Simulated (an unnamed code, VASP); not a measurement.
# Cross-check of SnSe between VASP and the unnamed code, part 2 of 2

Wanted: the spread between two codes on one cell, functional and k mesh. The cell is generated by rule, not measured, and may not be a known phase. The cell is taken from a series of runs on this material, whose earlier steps may have relaxed, scaled, displaced or heated it; both programs get it as it stands.

VASP 6.6.1 and the unnamed code.

So far. Step 2 (VASP: single point, PBEsol, pair 1): The run ends at a pressure of -0.59 GPa, with forces up to 0.26 eV/Å. Step 3 (unnamed code: single point, PBEsol, pair 1): The run ends at a pressure of -0.61 GPa, with forces up to 0.26 eV/Å.

## (5) VASP: single point, PBEsol, pair 2

Level of this step: PBEsol; plane waves and PAW (Sn_d, Se); invented cell (VASP).

With cell and atoms fixed, the geometry can't cause a difference; cores, projectors, grids and the points listed under the comparison can.

INCAR

```
SYSTEM = SnSe
PREC = Accurate
ENCUT = 500
EDIFF = 1E-06
NELM = 120
ISMEAR = 0
SIGMA = 0.02
LREAL = .FALSE.
ALGO = Normal
GGA = PS
NBANDS = 49
LORBIT = 11
LWAVE = .FALSE.
LCHARG = .FALSE.
ISIF = 2
LASPH = .TRUE.
GGA_COMPAT = .FALSE.
EFERMI = MIDGAP
KPAR = 2
```

POSCAR

```
SnSe
1.0
   -5.0227379364      0.0000000000      0.0000000000
    0.0000000000      0.0000000000     -5.9930844307
    0.0000000000     -8.6996372990      0.0000000000
Sn Se
4 4
Direct
    0.4296896744      0.0566756714      0.1666666667
    0.0703103256      0.0566756714      0.6666666667
    0.9296896744      0.5566756714      0.3333333333
    0.5703103256      0.5566756714      0.8333333333
    0.3805432400      0.5683243286      0.1666666667
    0.1194567600      0.5683243286      0.6666666667
    0.8805432400      0.0683243286      0.3333333333
    0.6194567600      0.0683243286      0.8333333333
```

KPOINTS

```
Automatic mesh
0
Gamma
6 6 4
0 0 0
```

Potentials, in the order of the species: Sn_d and Se (PBE family, release 64).

Command:

```console
mpirun -np 2 vasp_std
```

Numbers of over 12 decimals in the logs are rounded to 6 here.

The log of the run:

```text
[banner, memory and clock lines left out]
running    2 mpi-ranks, on    1 nodes
[...]
[... a notice as in an earlier step ...]

 LDA part: xc-table for (Slater+PW92), standard interpolation
 POSCAR, INCAR and KPOINTS ok, starting setup
[...]
entering main loop
       N       E                     dE             d eps       ncg     rms          rms(c)
DAV:   1     0.834444575001E+03    0.83444E+03   -0.35846E+04  4928   0.190E+03
DAV:   2     0.108921347038E+03   -0.72552E+03   -0.70499E+03  4712   0.542E+02
DAV:   3    -0.255574095675E+02   -0.13448E+03   -0.12810E+03  5641   0.197E+02
DAV:   4    -0.352499176383E+02   -0.96925E+01   -0.95142E+01  5665   0.526E+01
[...]
DAV:  12    -0.346247842210E+02   -0.78699E-05   -0.29267E-05  5238   0.254E-02    0.710E-03
DAV:  13    -0.346247887748E+02   -0.45538E-05   -0.70593E-06  4518   0.117E-02    0.208E-03
DAV:  14    -0.346247892715E+02   -0.49665E-06   -0.89307E-07  3635   0.622E-03
   1 F= -.34624789E+02 E0= -.34624789E+02  d E =-.510220E-40
```

Parts of OUTCAR (step 5):

```text
  Total       -1.3823338     -1.7135874     -1.0508695      0.0000000      0.0000000      0.0000000
  in kB       -8.4572945    -10.4839460     -6.4293536      0.0000000      0.0000000      0.0000000
  external PRESSURE =      -8.4568647 kB  Pullay stress =       0.0000000 kB

 POSITION                                       TOTAL-FORCE (eV/Angst)
 -----------------------------------------------------------------------------------
     -2.15822     -1.44994     -0.33966         0.252745      0.318277     -0.009972
     -0.35315     -5.79976     -0.33966        -0.252745      0.318277     -0.009972
     -4.66959     -2.89988     -3.33620         0.252745     -0.318277     -0.009972
     -2.86452     -7.24970     -3.33620        -0.252745     -0.318277     -0.009972
     -1.91137     -1.44994     -3.40602        -0.327696      0.328290      0.009972
     -0.60000     -5.79976     -3.40602         0.327696      0.328290      0.009972
     -4.42274     -2.89988     -0.40947        -0.327696     -0.328290      0.009972
     -3.11137     -7.24970     -0.40947         0.327696     -0.328290      0.009972
 -----------------------------------------------------------------------------------
    total drift:                                0.000000     -0.000003      0.000837

  FREE ENERGIE OF THE ION-ELECTRON SYSTEM (eV)
  ---------------------------------------------------
  free  energy   TOTEN  =       -34.6247892715 eV

  energy  without entropy=      -34.6247892715  energy(sigma->0) =      -34.62478927

[... 2 parts as in an earlier step ...]

[... 1 further part left out ...]
[key lines of the parts left out:]
E-fermi :   4.1270
```

The run ends at a pressure of -0.85 GPa, with forces up to 0.46 eV/Å.

## (6) the unnamed code: single point, PBEsol, pair 2

The same cell, functional, mesh and smearing now go to the unnamed code, which takes its cutoff from its data sets.

The cell is taken from a series of runs on this material, whose earlier steps may have relaxed, scaled, displaced or heated it; both programs get it as it stands.

input.yaml

```yaml
crystal:
  lattice:
    - [-5.0227379364, 0.0, 0.0]
    - [0.0, 0.0, -5.9930844307]
    - [0.0, -8.699637299, 0.0]
  atoms:
    - { symbol: Sn, position: [0.4296896744, 0.0566756714, 0.1666666667] }
    - { symbol: Sn, position: [0.0703103256, 0.0566756714, 0.6666666667] }
    - { symbol: Sn, position: [0.9296896744, 0.5566756714, 0.3333333333] }
    - { symbol: Sn, position: [0.5703103256, 0.5566756714, 0.8333333333] }
    - { symbol: Se, position: [0.38054324, 0.5683243286, 0.1666666667] }
    - { symbol: Se, position: [0.11945676, 0.5683243286, 0.6666666667] }
    - { symbol: Se, position: [0.88054324, 0.0683243286, 0.3333333333] }
    - { symbol: Se, position: [0.61945676, 0.0683243286, 0.8333333333] }
kpoints:
  mp_grid: { grid: [6, 6, 4] }
hamiltonian:
  xc: pbesol
scf:
  occupations: { method: gaussian, width: 0.02 }
output:
  forces: true
  stress: true
  eigenvalues: true
```

Command:

```console
dft run input.yaml --threads 4 --pin off --max-ram 7168MiB --backend cpu --events-out ev --progress --plain --runs-dir out
```

The log of the run:

```text
[...]
Crystal: 8 atoms, lattice volume = 261.874 Å³
Basis set: ecut = 420 eV, 5149 PW (Γ), exchange–correlation on 72×90×120 points (8 copies of the dense FFT grid, shifted against one another)
Bands: 72, of which v1, the nominal top of the filled ones, is band 60 counted from 1 (59 counted from 0)
Symmetry: 4 space group operations
[...]
k-points: 48 of 144 (time reversal used)
[...]
k-point 0: bands = [... 56 lower, 4.4419, 4.5353, 4.8418, 5.6460, 7.6465, 7.6625, 8.5768, 8.5955, ... 5 higher]
  k-point 1: bands = [... 56 lower, 4.4030, 4.4494, 5.0991, 5.6029, 7.6541, 7.8326, 8.7291, 8.8208, ... 5 higher]
  k-point 2: bands = [... 56 lower, 4.3852, 4.3852, 5.4298, 5.4298, 7.8798, 7.8798, 8.8943, 8.8943, ... 5 higher]
  k-point 47: bands = [... 56 lower, 6.1390, 6.1390, 6.1919, 6.1919, 7.6897, 7.6897, 7.8348, 7.8348, ... 5 higher]
[key lines of the parts left out:]
SCF converged after 7 iterations
Free energy (F): -45498.134800 eV
Fermi energy:    7.029673 eV
P = ⅓ Tr σ = -0.8718 GPa (-8.718 kbar)
```

It took 39 s on 4 threads of Arm Neoverse N1, shared host.

The run ends at a pressure of -0.87 GPa, with forces up to 0.45 eV/Å.

## (7) Comparison

What differs besides the data sets and the points named for the pairs above, as far as they apply: the data sets hold 120 valence electrons in the unnamed code (on its default PAW (the set named soft_2) files) and 80 in VASP. Total energies have different zeros and are not compared.

Both answers:

| quantity | unnamed code | VASP | difference |
| --- | --- | --- | --- |
| pressure (GPa) | -0.87 | -0.85 | -0.03 |
| gap on the k mesh (eV) | 0.375 | 0.370 | +0.006 |

Forces (eV/Å; atoms numbered as in POSCAR):

| atom | unnamed code x, y, z | VASP x, y, z |
| --- | --- | --- |
| Sn1 | 0.243, 0.312, -0.007 | 0.253, 0.318, -0.010 |
| Sn2 | -0.243, 0.312, -0.007 | -0.253, 0.318, -0.010 |
| Sn3 | 0.243, -0.312, -0.007 | 0.253, -0.318, -0.010 |
| Sn4 | -0.243, -0.312, -0.007 | -0.253, -0.318, -0.010 |
| Se5 | -0.320, 0.322, 0.007 | -0.328, 0.328, 0.010 |
| Se6 | 0.320, 0.322, 0.007 | 0.328, 0.328, 0.010 |
| Se7 | -0.320, -0.322, 0.007 | -0.328, -0.328, 0.010 |
| Se8 | 0.320, -0.322, 0.007 | 0.328, -0.328, 0.010 |

The forces differ by 6.5 meV/Å r.m.s., which is 2.6 % of the r.m.s. force of 0.252 eV/Å (both taken over all components). A gap on the mesh is an upper bound, since the band edges may lie between its points.

## (8) Summary of results

```json
{
  "r.m.s. force difference (single point, PBEsol, pair 1)": "4.7 meV/Å",
  "r.m.s. force difference (single point, PBEsol, pair 2)": "2.6 % of the r.m.s. force"
}
```

The r.m.s. force difference is 2.6 % of the r.m.s. force (single point, PBEsol, pair 2), within the 3 % picked in this series as the mark of a large difference. The data sets hold unlike numbers of valence electrons (120 in the unnamed code and 80 in VASP), so part of the differences may come from the potentials. How closely two codes agree says nothing of how well the functional describes the real material.

[Lines on the potential files, build, host, timing and source positions are cut from VASP's logs without a mark.]

[Logs are printed without paths, hosts, clocks, repeated set-up lines and the standing remarks that a program may print on its own settings, such as how far it seeks lower states.]

[Hosts, paths, dates, database ids (printed as entryN), source tags and the programs' standing remarks are cut or masked in the printed files.]

[VASP runs that did not converge can be left out without a line of their own.]
